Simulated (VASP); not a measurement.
```
CELL_PARAMETERS angstrom
      3.21102     0.00000     0.00000
      0.00000     3.32106     0.00000
      0.00000     0.00000     3.25327
ATOMIC_POSITIONS crystal
  In 0.50000 0.50000 0.50000
  Pd 0.02134 0.00000 0.00000
```

The base run (VASP): PBE GGA, plane waves, VASP's PBE PAW potentials (set 64). Run with 400 eV cut-off, 10×10×10 Γ-centred mesh, first-order Methfessel-Paxton smearing of 0.10 eV, potentials In_d Pd.

The base run took about 40 core-seconds. Times come from single runs on busy shared machines, so they are rough: good to a factor of about 2.

Pressures at a finite cut-off, here 400 eV, hold a Pulay part, which wasn't tested here.

| setting | cost over the base run | electronic steps | pressure (GPa) |
|---|---|---|---|
| GGA = 91 | within a factor of 2 | 11 | 5.73 |
| GGA = AM | within a factor of 2 | 11 | -1.68 |
| base run | reference | 12 | 5.25 |
| IVDW = 12 | within a factor of 2 | 12 | 0.02 |
| GGA = RE | within a factor of 2 | 12 | 7.78 |
| GGA removed, LMIXTAU = .TRUE., METAGGA = R2SCAN | about 6 times | 17 | 1.58 |
| GGA removed, LMIXTAU = .TRUE., METAGGA = SCAN | about 7 times | 20 | -0.44 |

Left out are runs that failed, have no time on record or changed the cell.

The compound is PdIn in the CsCl type structure. The cell was not relaxed at this level, it is distorted from the ideal structure.
